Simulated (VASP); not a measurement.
Li2Be2B2HO6 (a cell with a defect): single point with PBE

Li2Be2B2HO6 (a cell with a defect):

```
Li Be B O H
1.0
     4.79955    0.00036   -0.00058
     2.35589    4.25170   -0.00077
     1.88811    1.54665    5.60682
Li Be B O H
2 2 2 6 1
Direct
  0.77256 0.11836 0.13864
  0.23447 0.90304 0.81164
  0.36119 0.73922 0.33086
  0.60219 0.28298 0.64797
  0.06122 0.41944 0.26396
  0.93770 0.60162 0.74722
  0.12172 0.70463 0.20982
  0.87055 0.30821 0.78796
  0.32584 0.08897 0.24792
  0.67698 0.89758 0.74831
  0.22110 0.57628 0.68033
  0.76120 0.40895 0.34387
  0.19720 0.33202 0.00098
```

The cell was built by a generator and needn't be a form met in nature.

```
Program                : VASP 6.6.1
Task                   : single point
Functional             : PBE
Potentials or basis    : VASP PAW PBE potentials, release 64 (Li_sv, Be, B, O, H)
Cutoff                 : 520 eV
k mesh                 : 4 × 5 × 3, shifted
Occupations            : fermi-dirac, width 0.1 eV
Spin                   : no spin polarisation
Dipole correction      : no
Charge                 : 1
Further INCAR settings : ALGO = Fast; EDIFF = 1e-06; NBANDS = 38; NELECT = 52.0
```

- Largest force: 9.800 eV/Å
- Band gap on the k mesh: 1.01 eV, indirect (least direct gap 1.20 eV)

Forces on the atoms (eV/Å):
```
Li  -0.362  0.350  0.049
Li   0.467 -0.238  0.038
Be  -0.770 -1.922 -0.579
Be   1.943 -1.156  0.778
B    0.807  0.853  1.429
B   -9.750  0.460  0.869
O   -0.983 -2.772  0.671
O    1.051  1.848  0.130
O    0.337  4.117 -2.461
O   -0.589  0.716 -0.085
O    8.198 -2.170 -1.811
O   -1.200  1.564  0.094
H    0.851 -1.649  0.879
```

Levels at points of the mesh, in eV from the valence-band top:
```tsv
k point	band 23	band 24	band 25	band 26	band 27	band 28	band 29	band 30
(0.12, 0.00, 0.17)	-1.36	-0.81	-0.30	-0.08	1.13	5.77	6.77	7.82
```

Wall time 110 s on 1 thread of Intel(R) Xeon(R) 6975P-C (Granite Rapids), on a shared host, peak memory 0.3 GiB.

Caveat: the cell carries a net charge on a neutralising background, which shifts energy and pressure; the cell is charged against a uniform background, so pressure and absolute levels hang on convention. As with any semilocal functional, this PBE gap is likely too small.
